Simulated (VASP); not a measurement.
Given:

```xyz
63
Lattice="7.1466 0.0000 0.0000 0.0000 7.1466 0.0000 0.0000 0.0000 7.1466" Properties=species:S:1:pos:R:3 pbc="T T T"
C      3.5733     0.0000     0.0000
C      4.4173     0.8743     0.9392
C      5.3612     1.7684     0.0039
C      6.2253     2.7107     0.8775
C      5.3638    -0.0495     1.8040
C      6.2242     0.9366     2.6674
C      0.0000     0.0000     0.0000
C      0.8933     0.8933     0.8933
C      1.7866     1.7866     0.0000
C      2.6957     2.6481     0.8755
C      3.6121     3.5315     0.0247
C      4.4228     4.4898     0.9176
C      5.3599     5.3599     0.0000
C      6.2532     6.2532     0.8933
C      1.7866     0.0000     1.7866
C      2.7299     0.8721     2.6761
C      3.5968     1.8311     1.7541
C      5.3311     3.5365     1.7575
C      6.3029     4.4412     2.6409
C      3.5735    -0.0044     3.5968
C      4.4787     0.9054     4.4316
C      5.3638     1.7486     3.5385
C      6.2482     2.6729     4.4900
C      5.3599     0.0000     5.3599
C      6.2532     0.8933     6.2532
C      0.0000     3.5733     0.0000
C      0.8933     4.4666     0.8933
C      1.7866     5.3599     0.0000
C      2.6800     6.2532     0.8933
C      0.0000     1.7866     1.7866
C      0.8933     2.6800     2.6800
C      1.7720     3.5672     1.8142
C      2.6929     4.4263     2.6951
C      3.6202     5.3336     1.7759
C      4.4666     6.2532     2.6800
C      0.0000     0.0000     3.5733
C      0.8933     0.8933     4.4666
C      1.8293     1.7668     3.5707
C      2.7040     2.6951     4.4433
C      4.4241     4.4372     4.5055
C      5.3512     5.3303     3.5579
C      6.2532     6.2532     4.4666
C      1.7866     0.0000     5.3599
C      2.6800     0.8933     6.2532
C      3.5707     1.7518     5.3651
C      4.4666     2.6800     6.2532
C      5.4058     3.5428     5.3616
C      6.2532     4.4666     6.2532
C      0.0000     5.3599     1.7866
C      0.8933     6.2532     2.6800
C      0.0000     3.5733     3.5733
C      0.8933     4.4666     4.4666
C      1.7866     5.3599     3.5733
C      2.6800     6.2532     4.4666
C      0.0000     1.7866     5.3599
C      0.8933     2.6800     6.2532
C      1.7866     3.5733     5.3599
C      2.6800     4.4666     6.2532
C      3.5733     5.3599     5.3599
C      4.4666     6.2532     6.2532
C      0.0000     5.3599     5.3599
C      0.8933     6.2532     6.2532
Si     3.5622     3.6139     3.5964
```
Cell charge -2.

These are PBE GGA, VASP's PBE PAW potentials (set 64) (plane waves; VASP) values and carry that method's errors. Numerical set-up: PREC = Normal, LREAL = Auto, ISYM = 0, NELECT = 254.0, EDIFF = 1E-5, 400 eV cut-off, 1×1×1 Γ-centred mesh, Gaussian smearing of 0.050 eV, potentials C Si. Starting moments (MAGMOM): 63*0.0317. The cell's moment is fixed (NUPDOWN = 2). This holds the defect in an excited high-spin state, not its ground state: the highest filled spin-up level (13.70 eV) lies far above the lowest empty spin-down level (10.95 eV).

At this cut-off the stress carries a Pulay error, which pulls relaxed volumes low. The cell is charged, with a uniform compensating background. The supercell is sampled at Γ alone, which is coarse: total energies, pressure and levels can be off, energies of defects by several tenths of an eV.

The atoms around the defect start shifted off their lattice sites, so the energy gained includes undoing these shifts and isn't the defect's own relaxation energy. The ions are relaxed in a fixed cell. What does this cell relax into?

```xyz
63
Lattice="7.1466 0.0000 0.0000 0.0000 7.1466 0.0000 0.0000 0.0000 7.1466" Properties=species:S:1:pos:R:3 pbc="T T T"
C      3.5517     0.0026     0.0042
C      4.4344     0.9319     0.9369
C      5.3384     1.8052     0.0375
C      6.2112     2.7077     0.9372
C      5.3383     0.0351     1.8107
C      6.2122     0.9312     2.7163
C      7.1074     0.0366     0.0399
C      0.8482     0.9021     0.9087
C      1.7546     1.7814     7.1351
C      2.6303     2.6709     0.8695
C      3.5720     3.5708     7.1424
C      4.4706     4.5108     0.8712
C      5.3636     5.3888     7.1357
C      6.2405     6.2943     0.9089
C      1.7574     7.1335     1.7848
C      2.6338     0.8678     2.6790
C      3.4555     1.7908     1.7850
C      5.3600     3.6891     1.7815
C      6.2746     4.5084     2.6796
C      3.5743     7.1407     3.5754
C      4.4729     0.8651     4.5186
C      5.3516     1.7957     3.6917
C      6.2793     2.6690     4.5198
C      5.3614     7.1324     5.3913
C      6.2410     0.9020     6.3013
C      7.1428     3.5940     0.0037
C      0.8701     4.4753     0.8759
C      1.7880     5.3564     7.1130
C      2.6675     6.2721     0.8766
C      7.1094     1.8048     1.8105
C      0.8794     2.6882     2.6913
C      1.7498     3.5885     1.7476
C      2.6782     4.4616     2.5755
C      3.5564     5.3928     1.7485
C      4.4554     6.2629     2.6918
C      7.1415     0.0035     3.5923
C      0.8722     0.8709     4.4835
C      1.7548     1.7491     3.5879
C      2.6692     2.5691     4.4859
C      4.5733     4.4669     4.4826
C      5.3957     5.3895     3.5886
C      6.2716     6.2709     4.4828
C      1.7888     7.1098     5.3585
C      2.6651     0.8696     6.2782
C      3.5582     1.7475     5.3961
C      4.4559     2.6883     6.2717
C      5.3982     3.5874     5.3979
C      6.2735     4.4772     6.2789
C      0.0106     5.3869     1.7837
C      0.8882     6.2543     2.6748
C      0.0039     3.5690     3.5757
C      0.9201     4.4525     4.4569
C      1.8180     5.3260     3.5512
C      2.6916     6.2225     4.4567
C      0.0123     1.7824     5.3921
C      0.8857     2.6640     6.2644
C      1.8180     3.5506     5.3306
C      2.6901     4.4536     6.2303
C      3.5948     5.3261     5.3310
C      4.4769     6.2557     6.2637
C      0.0344     5.3556     5.3586
C      0.9216     6.2212     6.2278
Si     4.0152     3.1286     3.1329
```
Cell charge -2. The cell ends with 2.00 μB, on the first 30 sites 0.02 0.01 0.01 0.01 0.01 0.01 0.05 0.01 0.01 0.01 0.01 0.01 0.02 0.01 0.02 0.01 0.07 0.09 0.01 0.01 0.01 0.03 0.01 0.01 0.01 0.03 0.01 0.01 0.01 0.01 μB.

How much energy does the relaxation gain?

The energy (σ→0) changes by -165.1 meV/atom, in 26 ionic steps.

| step | E(σ→0) (eV) | max force (eV/Å) | pressure (GPa) | volume (Å³) |
|---|---|---|---|---|
| 1 | -523.9433 | 16.148 | 23.82 | 365.00 |
| 2 | -517.8042 | 9.360 | 27.09 | 365.00 |
| 3 | -530.7638 | 4.410 | 17.70 | 365.00 |
| 4 | -530.8479 | 4.806 | 17.67 | 365.00 |
| 5 | -530.8699 | 5.221 | 17.72 | 365.00 |
| 6 | -532.4594 | 3.052 | 17.25 | 365.00 |
| 7 | -532.6426 | 3.483 | 17.02 | 365.00 |
| 8 | -533.6969 | 1.438 | 15.77 | 365.00 |
| 9 | -533.7374 | 1.249 | 15.82 | 365.00 |
| 10 | -534.1051 | 1.049 | 15.43 | 365.00 |
| 11 | -534.1591 | 0.668 | 15.42 | 365.00 |
| 12 | -534.2629 | 0.508 | 15.29 | 365.00 |
| 13 | -534.2729 | 0.364 | 15.30 | 365.00 |
| 14 | -534.3015 | 0.330 | 15.28 | 365.00 |
| 15 | -534.3015 | 0.333 | 15.28 | 365.00 |
| 16 | -534.3184 | 0.247 | 15.32 | 365.00 |
| 17 | -534.3197 | 0.283 | 15.34 | 365.00 |
| 18 | -534.3304 | 0.274 | 15.36 | 365.00 |
| 19 | -534.3321 | 0.293 | 15.39 | 365.00 |
| 20 | -534.3407 | 0.152 | 15.37 | 365.00 |
| 21 | -534.3422 | 0.131 | 15.36 | 365.00 |
| 22 | -534.3444 | 0.075 | 15.36 | 365.00 |
| 23 | -534.3450 | 0.072 | 15.37 | 365.00 |
| 24 | -534.3460 | 0.041 | 15.37 | 365.00 |
| 25 | -534.3461 | 0.045 | 15.37 | 365.00 |
| 26 | -534.3466 | 0.019 | 15.37 | 365.00 |

The cell is a supercell with a defect, built from C (diamond): Si_C-vac_C, charge -2.
